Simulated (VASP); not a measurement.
Level of theory: rev-vdW-DF2, VASP's PBE PAW potentials (set 64) (plane waves; VASP).

Input for VASP

**KPOINTS**
```
Automatic
0
Gamma
 6 6 4
```

### INCAR
```
# general
SYSTEM   = CdI2
PREC     = Accurate
ENCUT    = 520
LREAL    = .FALSE.   # projection in real space or not
LASPH    = .TRUE.   # aspherical one-centre terms

# electronic loop
EDIFF    = 1E-7   # SCF stop (eV)
NELM     = 100
ALGO     = Normal
LMAXMIX  = 4   # l cut-off of mixed one-centre charges

# smearing
ISMEAR   = 0   # Gaussian
SIGMA    = 0.05   # width (eV)

# functional
GGA      = MK
LUSE_VDW = .TRUE.
AGGAC    = 0.0
PARAM1   = 0.1234568
PARAM2   = 0.7114
ZAB_VDW  = -1.8867

# ions
IBRION   = 2
NSW      = 30
ISIF     = 4   # ions and shape, fixed volume
EDIFFG   = -0.01

# output
LWAVE    = .FALSE.
LCHARG   = .FALSE.
```

File POSCAR:
```
CdI2
1
    2.0909861826    -3.6216945941     0.0000000000
    2.0909861826     3.6216945941     0.0000000000
    0.0000000000     0.0000000000     6.7703204761
Cd I
1 2
Direct
  0.0000000000   0.0000000000   0.0000000000
  0.3333330000   0.6666670000   0.2506995738
  0.6666670000   0.3333330000   0.7493004262
```

POTCAR, in this order: Cd I (PBE.64 set). Program: vasp_std.

Output of the run:

File OSZICAR:
```
       N       E                     dE             d eps       ncg     rms          rms(c)
DAV:   1     0.168408592662E+03    0.16841E+03   -0.11894E+04   816   0.132E+03
DAV:   2     0.981565169676E+01   -0.15859E+03   -0.15531E+03   988   0.279E+02
DAV:   3     0.621734918333E+00   -0.91939E+01   -0.89512E+01  1014   0.670E+01
DAV:   4     0.488525065340E+00   -0.13321E+00   -0.13319E+00  1196   0.721E+00
DAV:   5     0.487342401439E+00   -0.11827E-02   -0.11826E-02  1072   0.594E-01    0.726E+00
DAV:   6     0.791525845648E+00    0.30418E+00   -0.71751E-01   868   0.938E+00    0.589E+00
DAV:   7     0.812211047922E+00    0.20685E-01   -0.25426E-01   917   0.337E+00    0.211E+00
DAV:   8     0.813230904831E+00    0.10199E-02   -0.34933E-02   880   0.228E+00    0.437E-01
DAV:   9     0.813408077017E+00    0.17717E-03   -0.30512E-03  1008   0.657E-01    0.160E-01
DAV:  10     0.813363969529E+00   -0.44107E-04   -0.29102E-04   896   0.173E-01    0.343E-02
DAV:  11     0.813356968205E+00   -0.70013E-05   -0.18087E-05   992   0.394E-02    0.137E-02
DAV:  12     0.813355792218E+00   -0.11760E-05   -0.20887E-06  1012   0.138E-02    0.608E-03
DAV:  13     0.813355658743E+00   -0.13348E-06   -0.60367E-07   892   0.666E-03    0.121E-03
DAV:  14     0.813355710737E+00    0.51994E-07   -0.51225E-08   529   0.254E-03
   1 F= 0.81335571E+00 E0= 0.81335571E+00  d E =0.813356E+00
       N       E                     dE             d eps       ncg     rms          rms(c)
DAV:   1     0.803766448184E+00   -0.95892E-02   -0.53349E-01   816   0.348E+00    0.380E-01
DAV:   2     0.801993411867E+00   -0.17730E-02   -0.20148E-02   960   0.781E-01    0.145E-01
DAV:   3     0.802060025667E+00    0.66614E-04   -0.23986E-04   974   0.110E-01    0.996E-02
DAV:   4     0.802084554722E+00    0.24529E-04   -0.11018E-04   951   0.681E-02    0.296E-02
DAV:   5     0.802085253384E+00    0.69866E-06   -0.12261E-05   838   0.247E-02    0.129E-02
DAV:   6     0.802085312558E+00    0.59174E-07   -0.31682E-07  1003   0.516E-03
   2 F= 0.80208531E+00 E0= 0.80208531E+00  d E =-.112704E-01
       N       E                     dE             d eps       ncg     rms          rms(c)
DAV:   1     0.800522643299E+00   -0.15626E-02   -0.31732E+00   816   0.845E+00    0.899E-01
DAV:   2     0.789773154516E+00   -0.10749E-01   -0.12214E-01   958   0.191E+00    0.361E-01
DAV:   3     0.790169068772E+00    0.39591E-03   -0.14660E-03   981   0.273E-01    0.254E-01
DAV:   4     0.790312636387E+00    0.14357E-03   -0.65224E-04   937   0.165E-01    0.791E-02
DAV:   5     0.790312746911E+00    0.11052E-06   -0.71692E-05   853   0.595E-02    0.314E-02
DAV:   6     0.790312820533E+00    0.73622E-07   -0.17998E-06  1060   0.125E-02    0.194E-02
DAV:   7     0.790313196434E+00    0.37590E-06   -0.30443E-06   864   0.992E-03    0.163E-03
DAV:   8     0.790313235740E+00    0.39306E-07   -0.42980E-07   859   0.365E-03
   3 F= 0.79031324E+00 E0= 0.79031324E+00  d E =-.230425E-01
       N       E                     dE             d eps       ncg     rms          rms(c)
DAV:   1     0.790310699762E+00   -0.24967E-05   -0.48063E-03   818   0.329E-01    0.350E-02
DAV:   2     0.790295139045E+00   -0.15561E-04   -0.17775E-04   942   0.736E-02    0.134E-02
DAV:   3     0.790295827676E+00    0.68863E-06   -0.21148E-06  1012   0.105E-02    0.949E-03
DAV:   4     0.790296323595E+00    0.49592E-06   -0.95687E-07   908   0.644E-03    0.288E-03
DAV:   5     0.790296428164E+00    0.10457E-06   -0.10765E-07   471   0.236E-03    0.955E-04
DAV:   6     0.790296439609E+00    0.11445E-07   -0.81597E-09   414   0.766E-04
   4 F= 0.79029644E+00 E0= 0.79029644E+00  d E =-.230593E-01
       N       E                     dE             d eps       ncg     rms          rms(c)
DAV:   1     0.784267495665E+00   -0.60289E-02   -0.31960E-01   819   0.405E+00    0.402E-01
DAV:   2     0.787348306726E+00    0.30808E-02   -0.54802E-03   885   0.643E-01    0.214E-01
DAV:   3     0.788693213330E+00    0.13449E-02   -0.15471E-03   910   0.313E-01    0.941E-02
DAV:   4     0.788835304699E+00    0.14209E-03   -0.36509E-04   939   0.151E-01    0.299E-02
DAV:   5     0.788835200377E+00   -0.10432E-06   -0.19916E-05  1012   0.415E-02    0.133E-02
DAV:   6     0.788834737569E+00   -0.46281E-06   -0.10589E-06   901   0.893E-03    0.536E-03
DAV:   7     0.788834588953E+00   -0.14862E-06   -0.17769E-07   676   0.346E-03    0.175E-03
DAV:   8     0.788834594227E+00    0.52735E-08   -0.35454E-08   451   0.129E-03
   5 F= 0.78883459E+00 E0= 0.78883459E+00  d E =-.146185E-02
       N       E                     dE             d eps       ncg     rms          rms(c)
DAV:   1     0.778882594504E+00   -0.99520E-02   -0.64649E-01   819   0.576E+00    0.570E-01
DAV:   2     0.785072661632E+00    0.61901E-02   -0.11062E-02   870   0.908E-01    0.305E-01
DAV:   3     0.787783511774E+00    0.27109E-02   -0.31433E-03   903   0.450E-01    0.133E-01
DAV:   4     0.788061359136E+00    0.27785E-03   -0.72954E-04   963   0.216E-01    0.427E-02
DAV:   5     0.788061184968E+00   -0.17417E-06   -0.38612E-05   988   0.578E-02    0.195E-02
DAV:   6     0.788060184589E+00   -0.10004E-05   -0.22790E-06   926   0.125E-02    0.735E-03
DAV:   7     0.788059895846E+00   -0.28874E-06   -0.36092E-07   913   0.476E-03    0.281E-03
DAV:   8     0.788059898981E+00    0.31346E-08   -0.65208E-08   454   0.179E-03
   6 F= 0.78805990E+00 E0= 0.78805990E+00  d E =-.223654E-02
```

OUTCAR:
```
------------------------ aborting loop because EDIFF is reached ----------------------------------------
  FORCE on cell =-STRESS in cart. coord.  units (eV):
  Direction    XX          YY          ZZ          XY          YZ          ZX
  --------------------------------------------------------------------------------------
  Total        0.7328934      0.7328935      0.7304075      0.0000000     -0.0000000      0.0000000
  in kB       11.4511514     11.4511538     11.4123106      0.0000000     -0.0000000      0.0000000
  external PRESSURE =      11.4382053 kB  Pullay stress =       0.0000000 kB
  volume of cell :      102.54
      direct lattice vectors                 reciprocal lattice vectors
     2.108941284 -3.652793834  0.000000000     0.237085785 -0.136881528 -0.000000000
     2.108941284  3.652793834 -0.000000000     0.237085785  0.136881528  0.000000000
     0.000000000 -0.000000000  6.655528769    -0.000000000  0.000000000  0.150251022
  FREE ENERGIE OF THE ION-ELECTRON SYSTEM (eV)
  ---------------------------------------------------
  free  energy   TOTEN  =         0.7880598990 eV

  energy  without entropy=        0.7880598990  energy(sigma->0) =        0.78805990

 reached required accuracy - stopping structural energy minimisation
```
(Selected blocks of OUTCAR.)

**CONTCAR**
```
CdI2
   1.00000000000000
     2.1089412837424621   -3.6527938337663555    0.0000000000000000
     2.1089412837424621    3.6527938337663555   -0.0000000000000000
     0.0000000000000000   -0.0000000000000000    6.6555287689857776
  Cd              I
     1     2
Direct
     0.0000000000000000    0.0000000000000000    0.0000000000000000
     0.3333330000000032    0.6666669999999968    0.2606391412509355
     0.6666669999999968    0.3333330000000032    0.7393608587490645
```

The compound is CdI2 in the 1T layered structure. This cell is one point of a volume scan, at 0.94 of the reference volume. Symmetry was kept, so distortions that lower it aren't found.
